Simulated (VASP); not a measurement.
# V in VASP: further runs, part 2 of 2

VASP 6.6.1.

### Step 5. Single point, LDA, collinear spin, typed start

This run uses another cell than the first one, of 93.18 Å³/atom, 1.189 times its volume.

Input file INCAR:

```
  PREC = Accurate
  ENCUT = 520
  EDIFF = 1E-6
  ISMEAR = -1
  SIGMA = 0.05
  LREAL = False
  LASPH = True
  NELM = 150
  ALGO = Normal
  ISIF = 2
  LWAVE = False
  LCHARG = False
  ISPIN = 2
  MAGMOM = 0.45
  LORBIT = 11
  LMAXMIX = 4
  NBANDS = 16
```

Input file KPOINTS:

```
Automatic mesh
0
Gamma
  12 12 1
```

Input file POSCAR:

```
V
1.0
    2.7722135600      0.0000000000      0.0000000000
   -1.3861067800      2.4008072800      0.0000000000
    0.0000000000      0.0000000000     14.0000000000
V
1
Direct
    0.0000000000      0.0000000000      0.5000000000
```

Potentials or basis: VASP PAW LDA potentials, release 64 (V_sv).

Started as:

```sh
$ cat potpaw_LDA.64/V_sv/POTCAR > POTCAR
$ mpirun -np 1 vasp_std > vasp.out
```

OUTCAR:

```text
PREC = Accurate
   ENCUT = 520
   EDIFF = 1E-6
   ISMEAR = -1
   LREAL = False
   LASPH = True
   NELM = 150
   ISIF = 2
   ISPIN = 2
   LORBIT = 11

 ion  position               nearest neighbor table
   1  0.000  0.000  0.500-

  LATTYP: Found a hexagonal cell.
 ALAT       =     2.7722135600
 C/A-ratio  =     5.0501159802

  Lattice vectors:

 A1 = (   2.7722135600,   0.0000000000,   0.0000000000)
 A2 = (  -1.3861067800,   2.4008072800,   0.0000000000)
 A3 = (   0.0000000000,   0.0000000000,  14.0000000000)

Analysis of symmetry for initial positions (statically):
=====================================================================
 Subroutine PRICEL returns:
 Original cell was already a primitive cell.

 Routine SETGRP: Setting up the symmetry group for a
 hexagonal supercell.

 Subroutine GETGRP returns: Found 24 space group operations
 (whereof 24 operations were pure point group operations)
 out of a pool of 24 trial point group operations.

The static configuration has the point symmetry D_6h.

Analysis of symmetry for dynamics (positions and initial velocities):
=====================================================================
 Subroutine PRICEL returns:
 Original cell was already a primitive cell.

 Routine SETGRP: Setting up the symmetry group for a
 hexagonal supercell.

 Subroutine GETGRP returns: Found 24 space group operations
 (whereof 24 operations were pure point group operations)
 out of a pool of 24 trial point group operations.

The dynamic configuration has the point symmetry D_6h.

Analysis of structural, dynamic, and magnetic symmetry:
=====================================================================
 Subroutine PRICEL returns:
 Original cell was already a primitive cell.

 Routine SETGRP: Setting up the symmetry group for a
 hexagonal supercell.

 Subroutine GETGRP returns: Found 24 space group operations
 (whereof 24 operations were pure point group operations)
 out of a pool of 24 trial point group operations.

[... 133 lines left out ...]
  ---------------------------------------------------
  ext. energy  EPLUGINS =         0.00000000
  ---------------------------------------------------
  free energy    TOTEN  =        -6.94843706 eV

  energy without entropy =       -6.92739433  energy(sigma->0) =       -6.93791569

 E-fermi :  -2.5319     XC(G=0):  -3.5090

 val. band max:       -2.5456710735   @ k =   0.1667   0.0833   0.0000
 cond. band min:      -2.4594421210   @ k =   0.1667   0.0000   0.0000
 fundamental gap:      0.0862289525
 Fermi energy:        -2.5318576941

 spin component 1

 k-point     1 :       0.0000    0.0000    0.0000
  band No.  band energies     occupation
      1     -65.9939      1.00000
      2     -40.4384      1.00000
      3     -39.8692      1.00000
      4     -39.8692      1.00000
      5      -6.7668      1.00000
      6      -3.1262      0.99999
[... 337 lines left out ...]
      2     -40.3604      1.00000
      3     -40.2073      1.00000
      4     -40.2073      1.00000
      5      -2.8402      0.99791
      6      -2.8402      0.99791
[... 8 lines left out ...]
     15       8.2281      0.00000
     16      10.0694      0.00000
 Fermi energy:        -2.5318576941

 spin component 2

 k-point     1 :       0.0000    0.0000    0.0000
  band No.  band energies     occupation
      1     -65.9939      1.00000
      2     -40.4384      1.00000
      3     -39.8692      1.00000
      4     -39.8692      1.00000
      5      -6.7668      1.00000
      6      -3.1262      0.99999
[... 338 lines left out ...]
      3     -40.2073      1.00000
      4     -40.2073      1.00000
      5      -2.8402      0.99791
      6      -2.8402      0.99791
[... 8 lines left out ...]
     15       8.2282      0.00000
     16      10.0703      0.00000

------------------------ aborting loop because EDIFF is reached ----------------------------------------

  FORCE on cell =-STRESS in cart. coord.  units (eV):
  Direction    XX          YY          ZZ          XY          YZ          ZX
  --------------------------------------------------------------------------------------
  -------------------------------------------------------------------------------------
  Total       -4.7947022     -4.7947019     -0.0065677      0.0000000     -0.0000000     -0.0000000
  in kB      -82.4442182    -82.4442122     -0.1129309      0.0000000     -0.0000000     -0.0000000
  external PRESSURE =     -55.0004538 kB  Pullay stress =       0.0000000 kB

 VOLUME and BASIS-vectors are now :
 -----------------------------------------------------------------------------
  energy-cutoff  :      520.00
  volume of cell :       93.18
      direct lattice vectors                 reciprocal lattice vectors
     2.772213560  0.000000000  0.000000000     0.360722570  0.208263281  0.000000000
    -1.386106780  2.400807280  0.000000000     0.000000000  0.416526561  0.000000000
     0.000000000  0.000000000 14.000000000     0.000000000  0.000000000  0.071428571

 POSITION                                       TOTAL-FORCE (eV/Angst)
 -----------------------------------------------------------------------------------
      0.00000      0.00000      7.00000         0.000000      0.000000      0.000000
 -----------------------------------------------------------------------------------
    total drift:                                0.000000     -0.000000      0.000000

  FREE ENERGIE OF THE ION-ELECTRON SYSTEM (eV)
  ---------------------------------------------------
  free  energy   TOTEN  =        -6.9484370553 eV

  energy  without entropy=       -6.9273943272  energy(sigma->0) =       -6.93791569

 total charge

# of ion       s       p       d       tot
------------------------------------------
    1        2.301   6.070   2.982  11.354

 magnetization (x)

# of ion       s       p       d       tot
------------------------------------------
    1        0.000   0.000   0.000   0.000
```

OSZICAR:

```text
N       E                     dE             d eps       ncg     rms          rms(c)
DAV:   1     0.878852107890E+02    0.87885E+02   -0.75752E+03  1520   0.613E+02
DAV:   2    -0.663515987184E+01   -0.94520E+02   -0.91002E+02  1320   0.207E+02
DAV:   3    -0.810894052567E+01   -0.14738E+01   -0.14669E+01  1440   0.320E+01
[... 14 lines left out ...]
DAV:  18    -0.694839441836E+01   -0.43975E-04   -0.20971E-06  1200   0.530E-03    0.328E-03
DAV:  19    -0.694842803521E+01   -0.33617E-04   -0.28449E-06  1216   0.475E-03    0.205E-03
DAV:  20    -0.694843397641E+01   -0.59412E-05   -0.46220E-07  1184   0.253E-03    0.143E-03
DAV:  21    -0.694843607379E+01   -0.20974E-05   -0.30718E-07  1056   0.185E-03    0.786E-04
DAV:  22    -0.694843705527E+01   -0.98148E-06   -0.20078E-07  1016   0.159E-03
   1 F= -.69484371E+01 E0= -.69379157E+01  d E =-.210427E-01  mag=     0.0001
```

stdout:

```text
POSCAR found type information on POSCAR V
 POSCAR found :  1 types and       1 ions
 scaLAPACK will be used
 LDA part: xc-table for (Slater(with rela. corr.)+CA(PZ))
 , standard interpolation
 POSCAR, INCAR and KPOINTS ok, starting setup
 FFT: planning ... GRIDC
 FFT: planning ... GRID_SOFT
 FFT: planning ... GRID
 WAVECAR not read
 entering main loop
```

Run time: 56 s. Hardware: 1 thread of AMD EPYC 9R45 (Zen 5), shared host; peak memory 0.19 GiB.

What came out:

| Item | Value |
| --- | --- |
| Free energy | -6.9484 eV |
| Band gap on the k mesh | none (metal or under the smearing width) |
| Net moment | 0.00 μB per cell |
| Valence electrons inside the program's atomic spheres | V 11.35 |

Levels at points of the mesh, in eV from the Fermi level:
Spin up:
| k point | band 4 | band 5 | band 6 | band 7 | band 8 | band 9 |
| --- | --- | --- | --- | --- | --- | --- |
| (0.00, 0.00, 0.00) | -37.34 | -4.23 | -0.59 | 0.44 | 0.44 | 0.46 |
| (0.50, 0.00, 0.00) | -37.45 | -1.96 | -0.96 | 0.90 | 1.31 | 2.32 |
Spin down:
| k point | band 4 | band 5 | band 6 | band 7 | band 8 | band 9 |
| --- | --- | --- | --- | --- | --- | --- |
| (0.00, 0.00, 0.00) | -37.34 | -4.23 | -0.59 | 0.44 | 0.44 | 0.46 |
| (0.50, 0.00, 0.00) | -37.45 | -1.96 | -0.96 | 0.90 | 1.31 | 2.32 |

### Step 6. Summary

| spin | cell | gap on the mesh (eV) | moment (μB) |
| --- | --- | --- | --- |
| off | P6/mmm, 78.37 Å³/atom | none | - |
| off | P6/mmm, 81.86 Å³/atom | none | - |
| collinear, typed start | P6/mmm, 78.37 Å³/atom | none | 0.00 |
| collinear, typed start | P6/mmm, 93.18 Å³/atom | none | 0.00 |

Alike in all rows: task single point; level LDA; potentials or basis VASP PAW LDA potentials, release 64 (V_sv); k mesh 12 × 12 × 1; cutoff (eV) 520; smearing fermi-dirac 0.05 eV.

Every run on the cell as given and a fine mesh finds a metal.

Total energies depend on the potentials used, so only differences within one code and one set of settings carry meaning.
